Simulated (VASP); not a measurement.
CdI$_{2}$ (1T layered) is relaxed at rising pressure, each step from the one before. Symmetry mostly holds the structure type, and other phases were not tried. The mesh follows the cell, and a change of mesh leaves a small step in the series.

Data:

```
CdI2
1.0
    2.08723    -3.61518     0.00000
    2.08723     3.61518     0.00000
    0.00000     0.00000     6.65475
Cd I
1 2
Cartesian
  0.00000   0.00000   0.00000
  2.08723   1.20506   1.69607
  2.08723  -1.20506   4.95868
```

Method: LDA (Ceperley-Alder, Perdew-Zunger), VASP's LDA PAW potentials (set 64) (plane waves; VASP). Settings: 500 eV cut-off, 6×6×4 Γ-centred mesh, Gaussian smearing of 0.050 eV (at 45 GPa first-order Methfessel–Paxton smearing of 0.1 eV), potentials Cd I.

```json
[
 {"P (GPa)": "0", "V (Å³/atom)": "33.48", "H − H(0) (eV/atom)": "0.000", "space group": "P-3m1", "k-mesh": "6×6×4"},
 {"P (GPa)": "5", "V (Å³/atom)": "29.09", "H − H(0) (eV/atom)": "0.964", "space group": "P-3m1", "k-mesh": "6×6×4"},
 {"P (GPa)": "10", "V (Å³/atom)": "26.93", "H − H(0) (eV/atom)": "1.834", "space group": "P-3m1", "k-mesh": "7×7×4"},
 {"P (GPa)": "20", "V (Å³/atom)": "24.20", "H − H(0) (eV/atom)": "3.422", "space group": "P-3m1", "k-mesh": "7×7×4"},
 {"P (GPa)": "30", "V (Å³/atom)": "22.41", "H − H(0) (eV/atom)": "4.873", "space group": "P-3m1", "k-mesh": "7×7×4"},
 {"P (GPa)": "45", "V (Å³/atom)": "20.45", "H − H(0) (eV/atom)": "6.872", "space group": "P-3m1", "k-mesh": "10×10×5"}
]
```

Pressures at which the relaxation failed are left out.

The compound is CdI2 in the 1T layered structure.
